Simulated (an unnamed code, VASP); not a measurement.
# Cross-check of GaN (honeycomb GaN, 1 layer) between VASP and the unnamed code

One calculation is typed for both programs; each brings its own data sets. How far apart do they land? The structure shown is the end of the unnamed-code relaxation below.

Method: plane waves, with VASP 6.6.1 beside it; PBE, in the unnamed code.

## Step 1: Starting point

The cell holds 2 atoms: 1 N and 1 Ga. Its edges and angles: a = 3.211 Å, b = 3.211 Å, c = 17.000 Å, α = 90.0°, β = 90.0°, γ = 120.0°. Vacuum lies along c.

Structure file:

```cif
data_structure
_symmetry_space_group_name_H-M 'P 1'
_symmetry_Int_Tables_number 1
_cell_length_a 3.2111
_cell_length_b 3.2111
_cell_length_c 17.0000
_cell_angle_alpha 90.000
_cell_angle_beta 90.000
_cell_angle_gamma 120.000
_cell_volume 151.81
loop_
_atom_site_label
_atom_site_type_symbol
_atom_site_fract_x
_atom_site_fract_y
_atom_site_fract_z
_atom_site_occupancy
N1 N 0.66667 0.33333 0.50000 1
Ga2 Ga 0.33333 0.66667 0.50000 1
```

## Step 2: unnamed code: relaxation, PBE

The unnamed code runs on its default PAW (the set named soft_2) files.

This run makes the geometry at which the two programs are then compared.

Input file input.yaml:

```yaml
crystal:
  lattice:
    - [3.21, 0.0, 0.0]
    - [-1.605, 2.7799415461, 0.0]
    - [0.0, 0.0, 17.0]
  atoms:
    - { symbol: "N", position: [0.6666666667, 0.3333333333, 0.5] }
    - { symbol: Ga, position: [0.3333333333, 0.6666666667, 0.5] }
kpoints:
  mp_grid: { grid: [12, 12, 1] }
hamiltonian:
  xc: pbe
scf:
  occupations: { method: fermi_dirac, width: 0.05 }
  convergence: { dr2_threshold: 1.0e-08 }
efield:
  axis: 3
  dipole_correction: true
  ramp_position: 0.97
  ramp_width: 0.04
relax:
  f_tol: 0.01
  cell: { fix: [c, alpha, beta] }
output:
  write_potential: true
  write_density: true
  volumetric_format: npy
```

Launch:

```bash
$ dft run input.yaml --threads 2 --pin off --max-ram 4096MiB --backend cpu --events-out ev --progress --plain --runs-dir out
```

Numbers of over 12 decimals in the logs are rounded to 6 here.

What it wrote:

```text
Warning: relax.cell: scf.convergence.dr2_threshold = 1e-8 eV is looser than the 2e-10 eV advised for a relaxation that steers and ends on the stress (1e-10 eV for each atom of the cell: 2). What an SCF threshold leaves in a stress goes as its square root, and in the free energy as the threshold itself, and one threshold admits the most on a small cell: [figures from the program's tests cut] Set scf.convergence.dr2_threshold to 2e-10 eV or tighter. The threshold is an SCF's pass mark: one that does not reach it within its budget of iterations ends unconverged, or closes short of it on a stop that the run arms, and scf.convergence.dr2_threshold's page says what that costs each kind of run
Engine: dft, aarch64-unknown-linux-gnu
Pseudopotentials: kind: paw
Pseudopotential: N, paw, valence charge 5, recommended cutoff 420 eV (normal), N.paw
Pseudopotential: Ga, paw, valence charge 13, recommended cutoff 420 eV (normal), Ga.paw
Functional definition: PBE
  parameter kappa = 0.804
  parameter beta = 0.066725
  exchange = pbe_x(kappa = kappa, mu = beta*pi^2/3)
  correlation = pbe_c(beta = beta)
Crystal: 2 atoms, lattice volume = 151.701 Å³
Basis set: ecut = 420 eV, 2985 PW (Γ), exchange–correlation on 48×48×240 points (8 copies of the dense FFT grid, shifted against one another)
Bands: 13, of which v1, the nominal top of the filled ones, is band 9 counted from 1 (8 counted from 0)
Symmetry: 6 space group operations
k-points: 19 of 144 (time reversal used)
Non-local potential: N, projectors of the file, l = 0: 2, l = 1: 2, l = 2: 1
Non-local potential: Ga, projectors of the file, l = 0: 2, l = 1: 2, l = 2: 3, l = 3: 1
PAW form: soft (Blöchl's): semilocal exchange-correlation on the pseudo side does not see the compensation charge
PAW one-centre angular grid: N, 110 points (default); XC on 64 Gauss nodes
PAW one-centre angular grid: Ga, 590 points (default); XC on 64 Gauss nodes
Initial density: superposition of atomic densities (neutral atoms: chi_scale 0, normalization atom), corrected by the library's trained network
Initial wavefunctions: pseudopotential atomic-orbital guess
Functional: x = pbe(κ = 0.804, μ = 0.219515), c = pbe(β = 0.066725)
SCF iter   1: F=—  HF=-4167.205878 eV  |F-HF|=—  |Δ(HF+E_count)|=         —  Δρ=2.17e-3  dr2=6.03e-3  ethr=1.77e-3  p=-0.000 e·Å  D=-2.07e-4 V/Å  ΔV_dip=0.00 eV  dr2_dipole=3.23e-8  V_vac-E_F(+/−)=3.97/3.97 eV  ⟨swp⟩=6.0  Hψ=1446  notcnv=0
efield: sawtooth ramp at fractional position 0.9700 (set: `efield.ramp_position`, or a place that a band, a saddle search or an elastic batch's reference lends), width 0.0400; the density the first Hamiltonian is built on has a dipole p = -0.000 e·Å; the dipole correction subtracts the counter field D = -2.07e-4 V/Å, which shifts the + side's vacuum level by +0.00 eV against the − side's; the planar-averaged density in the ramp window peaks in size at 3.5e-5 e/Å³
preconditioner: auto → none  [insulator: Δε(μ)=2.102 eV  Ē_g=16.011 eV  σ=0.050 eV  W_gap=1.00  n_scr=10 (ndim 8)  ℏωp=12.8 eV  f_vac=0.761  D(μ)=0.00/eV (n_scr^D=0)  ε∞_Penn≈1.6]
SCF iter   2: F=—  HF=-4167.206411 eV  |F-HF|=—  |Δ(HF+E_count)|=   5.33e-4  Δρ=1.31e-3  dr2=2.55e-3  ethr=3.35e-5  p=-0.000 e·Å  D=-6.83e-5 V/Å  ΔV_dip=0.00 eV  dr2_dipole=1.36e-10  V_vac-E_F(+/−)=4.14/4.14 eV  ⟨swp⟩=2.2  Hψ=644  notcnv=0
SCF iter   3: F=—  HF=-4167.206135 eV  |F-HF|=—  |Δ(HF+E_count)|=   2.76e-4  Δρ=4.84e-4  dr2=2.02e-4  ethr=1.42e-5  p=-0.000 e·Å  D=-6.94e-5 V/Å  ΔV_dip=0.00 eV  dr2_dipole=2.04e-9  V_vac-E_F(+/−)=4.12/4.12 eV  ⟨swp⟩=2.1  Hψ=364  notcnv=0
SCF iter   4: F=—  HF=-4167.206458 eV  |F-HF|=—  |Δ(HF+E_count)|=   3.23e-4  Δρ=5.93e-5  dr2=3.89e-6  ethr=1.12e-6  p=-0.000 e·Å  D=-1.35e-5 V/Å  ΔV_dip=0.00 eV  dr2_dipole=4.95e-11  V_vac-E_F(+/−)=4.17/4.17 eV  ⟨swp⟩=2.0  Hψ=405  notcnv=0
SCF iter   5: F=—  HF=-4167.206461 eV  |F-HF|=—  |Δ(HF+E_count)|=   2.45e-6  Δρ=2.17e-5  dr2=4.45e-7  ethr=2.16e-8  p=-0.000 e·Å  D=-5.80e-6 V/Å  ΔV_dip=0.00 eV  dr2_dipole=3.42e-12  V_vac-E_F(+/−)=4.18/4.18 eV  ⟨swp⟩=2.0  Hψ=469  notcnv=0
SCF iter   6: F=—  HF=-4167.206463 eV  |F-HF|=—  |Δ(HF+E_count)|=   2.66e-6  Δρ=5.88e-6  dr2=4.61e-8  ethr=2.47e-9  p=-0.000 e·Å  D=-8.74e-6 V/Å  ΔV_dip=0.00 eV  dr2_dipole=2.39e-11  V_vac-E_F(+/−)=4.18/4.18 eV  ⟨swp⟩=2.0  Hψ=469  notcnv=0
SCF iter   7: F=-4167.206464 eV  HF=-4167.206464 eV  |F-HF|=6.37e-12  |Δ(HF+E_count)|=   1.00e-7  Δρ=1.77e-6  dr2=3.87e-9  ethr=5.56e-11  p=-0.000 e·Å  D=-4.87e-6 V/Å  ΔV_dip=0.00 eV  dr2_dipole=8.95e-12  V_vac-E_F(+/−)=4.18/4.18 eV  ⟨swp⟩=8.6  Hψ=1493  notcnv=0
SCF 1 converged in 7 iterations: F = -4167.206464 eV  dr2 = 3.87e-9
[...]
preconditioner: auto → none  [insulator: Δε(μ)=2.157 eV  Ē_g=16.068 eV  σ=0.050 eV  W_gap=1.00  n_scr=10 (ndim 8)  ℏωp=12.8 eV  f_vac=0.760  D(μ)=0.00/eV (n_scr^D=0)  ε∞_Penn≈1.6]
SCF iter   2: F=—  HF=-4167.206472 eV  |F-HF|=—  |Δ(HF+E_count)|=   5.28e-6  Δρ=7.45e-5  dr2=7.84e-6  ethr=9.61e-8  p=-0.000 e·Å  D=-7.90e-6 V/Å  ΔV_dip=0.00 eV  dr2_dipole=7.86e-12  V_vac-E_F(+/−)=4.19/4.18 eV  ⟨swp⟩=2.0  Hψ=406  notcnv=0
SCF iter   3: F=—  HF=-4167.206458 eV  |F-HF|=—  |Δ(HF+E_count)|=   1.41e-5  Δρ=1.26e-5  dr2=1.10e-7  ethr=4.35e-8  p=-0.000 e·Å  D=-6.60e-6 V/Å  ΔV_dip=0.00 eV  dr2_dipole=2.20e-16  V_vac-E_F(+/−)=4.18/4.18 eV  ⟨swp⟩=2.1  Hψ=310  notcnv=0
SCF iter   4: F=—  HF=-4167.206458 eV  |F-HF|=—  |Δ(HF+E_count)|=   1.94e-9  Δρ=2.40e-6  dr2=4.65e-9  ethr=5.56e-11  p=-0.000 e·Å  D=-6.59e-6 V/Å  ΔV_dip=0.00 eV  dr2_dipole=6.34e-15  V_vac-E_F(+/−)=4.18/4.18 eV  ⟨swp⟩=8.5  Hψ=1522  notcnv=0
SCF iter   5: F=-4167.206458 eV  HF=-4167.206458 eV  |F-HF|=2.00e-10  |Δ(HF+E_count)|=   3.35e-9  Δρ=4.72e-7  dr2=2.28e-10  ethr=2.59e-11  p=-0.000 e·Å  D=-6.65e-6 V/Å  ΔV_dip=0.00 eV  dr2_dipole=2.50e-15  V_vac-E_F(+/−)=4.18/4.18 eV  ⟨swp⟩=7.8  Hψ=1405  notcnv=0
SCF 2 converged in 5 iterations: F = -4167.206458 eV  dr2 = 2.28e-10
relax step   2: F+E_penalty+E_count = -4167.20645808 eV  Δ(F+E_penalty+E_count) = +5.492e-6 eV  max|allowed force component| = 6.878e-6 eV/Å  Δτ_max = 0.0000 Å  P = +0.026 GPa  Ω = 151.809 Å³  energy of the carried Pulay correction = -4.558e-5 eV  fix = [c, alpha, beta]  reactions: c -0.000 GPa  (5 SCF iters, accepted)
Initial wavefunctions: pseudopotential atomic-orbital guess (no wavefunctions were taken with the density)
iter 1 solved again at ethr=4.77e-8 eV; its pass at ethr=3.10e-3 eV (dr2=8.58e-6 eV) is discarded
SCF iter   1: F=—  HF=-4167.206488 eV  |F-HF|=—  |Δ(HF+E_count)|=         —  Δρ=1.53e-6  dr2=6.79e-10  ethr=4.77e-8  p=-0.000 e·Å  D=-6.65e-6 V/Å  ΔV_dip=0.00 eV  dr2_dipole=5.59e-15  V_vac-E_F(+/−)=4.18/4.18 eV  ⟨swp⟩=4.1  Hψ=2317  notcnv=0
efield: sawtooth ramp at fractional position 0.9700 (set: `efield.ramp_position`, or a place that a band, a saddle search or an elastic batch's reference lends), width 0.0400; the density the first Hamiltonian is built on has a dipole p = -0.000 e·Å; the dipole correction subtracts the counter field D = -6.65e-6 V/Å, which shifts the + side's vacuum level by +0.00 eV against the − side's; the planar-averaged density in the ramp window peaks in size at 8.1e-6 e/Å³
eigensolver tolerance schedule: the retry pair's looser diagonalisation over-reported the residual by 12637.72 of it (diagonalisation noise at 0.24 of the residual, at the tolerance the schedule requests for it); recorded, not acted on — ethr = c·dr2/N_el stays at c = 1.0e-1
preconditioner: auto → none  [insulator: Δε(μ)=2.159 eV  Ē_g=16.071 eV  σ=0.050 eV  W_gap=1.00  n_scr=10 (ndim 8)  ℏωp=12.8 eV  f_vac=0.760  D(μ)=0.00/eV (n_scr^D=0)  ε∞_Penn≈1.6]
SCF iter   2: F=-4167.206497 eV  HF=-4167.206497 eV  |F-HF|=3.43e-10  |Δ(HF+E_count)|=   8.65e-6  Δρ=9.04e-7  dr2=5.50e-10  ethr=3.77e-12  p=-0.000 e·Å  D=-6.59e-6 V/Å  ΔV_dip=0.00 eV  dr2_dipole=5.56e-15  V_vac-E_F(+/−)=4.18/4.18 eV  ⟨swp⟩=11.8  Hψ=1888  notcnv=0
SCF 3 converged in 2 iterations: F = -4167.206497 eV  dr2 = 5.50e-10
relax step   3: F+E_penalty+E_count = -4167.20649661 eV  Δ(F+E_penalty+E_count) = -3.853e-5 eV  max|allowed force component| = 6.644e-6 eV/Å  Δτ_max = 0.0000 Å  P = +0.026 GPa  Ω = 151.809 Å³  fix = [c, alpha, beta]  reactions: c -0.000 GPa  stress off target by 3.93e-2 GPa on what of the cell is left free  SCF on the basis re-selected at this cell (its energy is not comparable with the rows above)  (2 SCF iters)
basis re-selected at this cell: Δ(F+E_penalty+E_count) = -3.853e-5 eV, ΔP = +0.000 GPa vs the last step (what re-selecting the basis moved, of the pressure what is left beyond the Pulay correction that the steps carried, after the strain that the cell walked since its last selection, with what the two solves' SCF thresholds leave and, on support functions, any second-order correction that the steps lacked; it is no m [...]
WARN: The output density's exchange-correlation potential varies sharply where the density is thin. Do not read a vacuum level from v_tot or v_xc, or from such a field of the output density. On a cell that repeats whose density bears no net charge and no dipole along the vacuum's axis use v_es (v_loc + v_h of the components); under efield.dipole_correction with no amplitude use v_es + v_field, which holds any externa [...]
SCF converged after 2 iterations
Free energy (F): -4167.206497 eV
Harris-Foulkes:  -4167.206497 eV  (|F-HF|=3.43e-10)
Internal energy: -4167.206497 eV  (E = F + TS)
E sigma→0 (E₀):  -4167.206497 eV
Fermi energy:    -1.981456 eV
Dipole field:    D = -0.000007 V/Å  (p = -0.000006 e·Å, saw-weighted, corrected)
Work function:   Φ+ = 4.1834 eV   Φ− = 4.1833 eV
Levels:          The Fermi level and band energies are counted from a zero that moves with the ramp; work functions are not
--- Per-component energies (eV) ---
  E_band       = -229.732222
  E_kinetic    = 244.537624
  E_local      = -9632.746977  (includes V_loc(G=0)·N_el)
  E_nonlocal   = 472.860893
  E_hartree    = 4626.020266
  E_xc         = -127.706816
  E_vxc        = -132.440515  (∫ρ·V_xc dr)
  E_paw        = -2118.370899  (= ΣΔE_a)
  E_vpaw       = -433.983154  (= ΣTr[D̂ρ^β])
  E_aug_tail   = -0.000031  (compensation charges beyond the density's cutoff)
  E_efield     = 0.000000  (sawtooth field / dipole correction)
  E_vefield    = 0.000021  (∫n·V_field dr)
  E_ewald      = 2368.199443
  E_smearing   = -0.000000  (= −TS)
  E_closure    = 0.000000  (closes the sum)
  Σ components = -4167.206497   (vs F -4167.206497, Δ=0.00e0)
--- Forces (eV/Å), atoms counted from 1 ---
  atom   1  N      0.00000000    -0.00000000    -0.00000655
  atom   2  Ga    -0.00000000     0.00000000     0.00000674
  max |Σ_I F_I| component: 1.93e-7 eV/Å
--- Stress (GPa, compression-positive) ---
        0.039272      -0.000000       0.000000
       -0.000000       0.039272       0.000000
        0.000000       0.000000      -0.000013
  P = ⅓ Tr σ = 0.0262 GPa (0.262 kbar)
--- Band table (eV; the first three rows and the last of 19) ---
  k-point 0: bands = [... 5 lower, -15.5561, -5.6640, -3.3904, -3.3904, -0.9337, 1.6962, 1.9785, 2.8718]
  k-point 1: bands = [... 5 lower, -15.5186, -5.5545, -4.0160, -3.5322, -0.4743, 1.7884, 2.1453, 3.0354]
  k-point 2: bands = [... 5 lower, -15.4008, -5.2541, -5.2371, -3.8976, 0.3149, 2.0282, 2.6062, 3.4941]
  k-point 18: bands = [... 5 lower, -14.0239, -8.6431, -7.3396, -3.0930, 1.9789, 4.2932, 5.7833, 6.2500]
--- Relaxed structure (2 steps of the walk, 2 accepted, 1 SCFs on fresh bases) ---
  F+E_penalty+E_count = -4167.20649661 eV   max|allowed force component| = 6.644e-6 eV/Å   (the final SCF, on the basis selected at the relaxed cell)
  cell:  # Å, volume = 151.8090 Å³
    - [3.211138, 0, 0]
    - [-1.605569, 2.780927, 0]
    - [0, 0, 17.0]
  atoms:
    - { symbol: N, position: [0.666667, 0.333333, 0.500000] }
    - { symbol: Ga, position: [0.333333, 0.666667, 0.500000] }
```

Elapsed: 5.5 s, on 2 threads of Arm Neoverse V2, shared host; peak memory 0.41 GiB.

Reading the cycles: dr2 is the Hartree energy of the density residual (eV), the measure of convergence; HF is the Harris–Foulkes estimate of the energy, which meets the free energy F at convergence.

(Part 1 of 2 ends here.)

[Lines on the potential files, build, host, timing and source positions are cut from VASP's logs without a mark.]

[Logs are printed without paths, hosts, clocks, repeated set-up lines and the standing remarks that a program may print on its own settings, such as how far it seeks lower states.]

[Hosts, paths, dates, database ids (printed as entryN), source tags and the programs' standing remarks are cut or masked in the printed files.]

[VASP runs that did not converge can be left out without a line of their own.]
